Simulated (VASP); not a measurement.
Computed with PBE GGA, VASP's PBE PAW potentials (set 64) (plane waves; VASP).

Input for VASP

INCAR:
```
LMAXMIX=4   # l cut-off of mixed one-centre charges
LASPH=T   # aspherical one-centre terms
PREC=Accurate
LREAL=F
IBRION=2   # conjugate gradients
SYSTEM=Cu
LCHARG=F
LWAVE=F
EDIFFG=-0.01
ALGO=Normal
NSW=60   # most ionic steps
NELM=100
ISIF=3
ISMEAR=1   # Methfessel-Paxton
EDIFF=1E-6   # SCF stop (eV)
GGA=PE   # PBE
SIGMA=0.1
ENCUT=400   # plane-wave cut-off (eV)
```

### KPOINTS
```
Automatic mesh
0
Gamma
16 16 16
0 0 0
```

### POSCAR
```
Cu
1
    0.0000000000     1.8050000000     1.8050000000
    1.8050000000     0.0000000000     1.8050000000
    1.8050000000     1.8050000000     0.0000000000
Cu
1
Direct
  0.0000000000   0.0000000000   0.0000000000
```

POTCAR, in this order: Cu (PBE.64 set). Program: vasp_std.

Output of the run:

**OSZICAR**
```
       N       E                     dE             d eps       ncg     rms          rms(c)
DAV:   1     0.310963215818E+02    0.31096E+02   -0.49147E+03  2715   0.172E+03
DAV:   2    -0.428581485570E+01   -0.35382E+02   -0.33765E+02  2621   0.182E+02
DAV:   3    -0.462621961869E+01   -0.34040E+00   -0.33978E+00  3161   0.255E+01
DAV:   4    -0.462832506582E+01   -0.21054E-02   -0.21052E-02  3196   0.176E+00
DAV:   5    -0.462834935808E+01   -0.24292E-04   -0.24293E-04  3140   0.154E-01    0.766E+00
DAV:   6    -0.410346939676E+01    0.52488E+00   -0.16819E+01  2742   0.947E+01    0.389E+00
DAV:   7    -0.373935378915E+01    0.36412E+00   -0.26256E+00  2776   0.371E+01    0.578E-01
DAV:   8    -0.372859972649E+01    0.10754E-01   -0.50952E-03  2867   0.126E+00    0.308E-01
DAV:   9    -0.372693127612E+01    0.16685E-02   -0.11858E-02  2870   0.233E+00    0.326E-02
DAV:  10    -0.372693148350E+01   -0.20737E-06   -0.54473E-05  3833   0.152E-01    0.851E-03
DAV:  11    -0.372693026613E+01    0.12174E-05   -0.11416E-06  2070   0.229E-02    0.436E-04
DAV:  12    -0.372693027711E+01   -0.10984E-07   -0.52242E-08  1465   0.319E-03
   1 F= -.37269303E+01 E0= -.37268893E+01  d E =-.372693E+01
       N       E                     dE             d eps       ncg     rms          rms(c)
DAV:   1    -0.386389655268E+01   -0.13697E+00   -0.26542E+00  2729   0.424E+01    0.300E+00
DAV:   2    -0.377169858476E+01    0.92198E-01   -0.19816E+00  2731   0.314E+01    0.119E+00
DAV:   3    -0.373165794863E+01    0.40041E-01   -0.33058E-01  2711   0.132E+01    0.453E-01
DAV:   4    -0.372786043745E+01    0.37975E-02   -0.78636E-03  3773   0.133E+00    0.496E-02
DAV:   5    -0.372783568226E+01    0.24755E-04   -0.23815E-04  2857   0.349E-01    0.141E-02
DAV:   6    -0.372783506666E+01    0.61560E-06   -0.63343E-06  2127   0.450E-02
   2 F= -.37278351E+01 E0= -.37277578E+01  d E =-.904790E-03
       N       E                     dE             d eps       ncg     rms          rms(c)
DAV:   1    -0.374538454703E+01   -0.17549E-01   -0.32565E-01  2736   0.144E+01    0.109E+00
DAV:   2    -0.373455303015E+01    0.10832E-01   -0.27856E-01  2725   0.118E+01    0.465E-01
DAV:   3    -0.372864556649E+01    0.59075E-02   -0.45659E-02  2706   0.489E+00    0.152E-01
DAV:   4    -0.372820066572E+01    0.44490E-03   -0.55510E-04  3299   0.283E-01    0.446E-03
DAV:   5    -0.372820047021E+01    0.19551E-06   -0.33377E-06  2523   0.233E-02
   3 F= -.37282005E+01 E0= -.37281359E+01  d E =-.127019E-02
```

**OUTCAR**
```
------------------------ aborting loop because EDIFF is reached ----------------------------------------
  FORCE on cell =-STRESS in cart. coord.  units (eV):
  Direction    XX          YY          ZZ          XY          YZ          ZX
  --------------------------------------------------------------------------------------
  Total       -0.0046126     -0.0046126     -0.0046126     -0.0000000     -0.0000000      0.0000000
  in kB       -0.6186749     -0.6186749     -0.6186749     -0.0000000     -0.0000000      0.0000000
  external PRESSURE =      -0.6186749 kB  Pullay stress =       0.0000000 kB
  volume of cell :       11.95
      direct lattice vectors                 reciprocal lattice vectors
    -0.000000000  1.814350395  1.814350395    -0.275580726  0.275580726  0.275580726
     1.814350395 -0.000000000  1.814350395     0.275580726 -0.275580726  0.275580726
     1.814350395  1.814350395 -0.000000000     0.275580726  0.275580726 -0.275580726
 POSITION                                       TOTAL-FORCE (eV/Angst)
 -----------------------------------------------------------------------------------
      0.00000      0.00000      0.00000         0.000000      0.000000      0.000000
 -----------------------------------------------------------------------------------
    total drift:                                0.000000      0.000000      0.000000
  FREE ENERGIE OF THE ION-ELECTRON SYSTEM (eV)
  ---------------------------------------------------
  free  energy   TOTEN  =        -3.7282004702 eV

  energy  without entropy=       -3.7280067830  energy(sigma->0) =       -3.72813591

 reached required accuracy - stopping structural energy minimisation
```
(Selected blocks of OUTCAR.)

**CONTCAR**
```
Cu
   1.00000000000000
    -0.0000000000000000    1.8143503952300430    1.8143503952300430
     1.8143503952300430   -0.0000000000000000    1.8143503952300430
     1.8143503952300430    1.8143503952300430   -0.0000000000000000
  Cu
     1
Direct
     0.0000000000000000    0.0000000000000000    0.0000000000000000
```

OUTCAR:
```
 val. band max:        7.3992295211   @ k =   0.5000   0.1875   0.0625

 cond. band min:       7.4501966884   @ k =   0.5000   0.3125   0.1250


 Fermi energy:         7.3994690294

 k-point     1 :       0.0000    0.0000    0.0000
  band No.  band energies     occupation
      1      -1.8211      2.00000
      2       4.4579      2.00000
      3       4.4579      2.00000
      4       4.4579      2.00000
      5       5.2655      2.00000
      6       5.2655      2.00000
      7      29.9504      0.00000
      8      32.5026      0.00000
      9      32.5026      0.00000

 k-point     2 :       0.0625    0.0000    0.0000
  band No.  band energies     occupation
      1      -1.6800      2.00000
      2       4.4278      2.00000
      3       4.4837      2.00000
      4       4.4837      2.00000
      5       5.2545      2.00000
      6       5.2545      2.00000
      7      29.0592      0.00000
      8      31.0316      0.00000
      9      32.0595      0.00000

 k-point     3 :       0.1250    0.0000    0.0000
  band No.  band energies     occupation
      1      -1.2624      2.00000
      2       4.3495      2.00000
      3       4.5489      2.00000
      4       4.5489      2.00000
      5       5.2361      2.00000
      6       5.2361      2.00000
      7      26.1287      0.00000
      8      30.5490      0.00000
      9      31.3033      0.00000

 k-point     4 :       0.1875    0.0000    0.0000
  band No.  band energies     occupation
      1      -0.5899      2.00000
      2       4.2560      2.00000
      3       4.6086      2.00000
      4       4.6086      2.00000
      5       5.2518      2.00000
      6       5.2518      2.00000
      7      22.9046      0.00000
      8      30.2472      0.00000
      9      30.6222      0.00000

 k-point     5 :       0.2500    0.0000    0.0000
  band No.  band energies     occupation
      1       0.2856      2.00000
      2       4.2096      2.00000
      3       4.6104      2.00000
...
```

The crystal is Cu in the fcc structure, a metal: the space between the printed band edges comes from the finite k-mesh and isn't a band gap. This run relaxes it. Symmetry was kept, so distortions that lower it aren't found.
